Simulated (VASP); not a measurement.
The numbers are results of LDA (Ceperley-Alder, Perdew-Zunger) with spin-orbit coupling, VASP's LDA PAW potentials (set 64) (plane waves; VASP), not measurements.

VASP input:

### INCAR
```
SYSTEM  =  Mo2N
PREC  =  Accurate; ENCUT  =  400; LREAL  =  .False.
LASPH  =  .True.
EDIFF  =  1E-6; NELM  =  100; ALGO  =  Normal
LMAXMIX  =  4
ISMEAR  =  -1; SIGMA  =  0.1
GGA_COMPAT  =  .False.
MAGMOM  =  18*0.0; LSORBIT  =  .True.; LNONCOLLINEAR  =  .True.
ISIF  =  2
LWAVE  =  .False.; LCHARG  =  .False.; LORBIT  =  11
```

File KPOINTS:
```
Automatic mesh
0
Gamma
7 7 7
0 0 0
```

**POSCAR**
```
Mo2N
1
   -2.1486370000     2.1486370000     4.0140460000
    2.1486370000    -2.1486370000     4.0140460000
    2.1486370000     2.1486370000    -4.0140460000
Mo N
4 2
Direct
  0.9869600000   0.4869600000   0.5000000000
  0.2369600000   0.2369600000   0.0000000000
  0.7630400000   0.7630400000   0.0000000000
  0.5130400000   0.0130400000   0.5000000000
  0.2500000000   0.7500000000   0.5000000000
  0.5000000000   0.5000000000   0.0000000000
```

POTCAR, in this order: Mo_sv N (LDA.64 set). Program: vasp_ncl.

At this cut-off the stress carries a Pulay error, which pulls relaxed volumes low.

Question: Estimate the energy per atom (σ→0), pressure, largest force, band gap (on the k-mesh).

Answer: 
```json
{
  "energy per atom (σ→0)": "-11.597 eV/atom",
  "band gap (on the k-mesh)": "none (metal, semimetal or under 0.01 eV)",
  "pressure": "-21.72 GPa",
  "largest_force": "0.391 eV/Å"
}
```

### OSZICAR
```
...
DAV:   9    -0.696556530100E+02    0.16922E-01   -0.97192E-02  7536   0.143E+00    0.750E-01
DAV:  10    -0.696556917486E+02   -0.38739E-04   -0.88425E-03  7824   0.554E-01    0.296E-01
DAV:  11    -0.696545572656E+02    0.11345E-02   -0.92702E-03  7818   0.373E-01    0.663E-02
DAV:  12    -0.696545306103E+02    0.26655E-04   -0.59472E-04  7386   0.106E-01    0.291E-02
DAV:  13    -0.696545321539E+02   -0.15437E-05   -0.46624E-05  7482   0.372E-02    0.103E-02
DAV:  14    -0.696545309878E+02    0.11661E-05   -0.32800E-06  5906   0.103E-02    0.460E-03
DAV:  15    -0.696545307583E+02    0.22945E-06   -0.21946E-06  5226   0.574E-03
   1 F= -.69654531E+02 E0= -.69583726E+02  d E =-.141610E+00  mag=    -0.0000     0.0000    -0.0000
```

The structure comes from a computed database's Mo2N entry (I4_1/amd); how it stands against other phases isn't given here. The cell was not relaxed at this level. The run is one of a series of settings (GGA_COMPAT = .FALSE., LNONCOLLINEAR = .TRUE., LSORBIT = .TRUE., MAGMOM = 0.0 0.0 0.0 0.0 0.0 0.0 0.0 0.0 0.0 0.0 0.0 0.0 0.0 0.0 0.0 0.0 0.0 0.0, program vasp_ncl against the base run), some of them coarse on purpose.
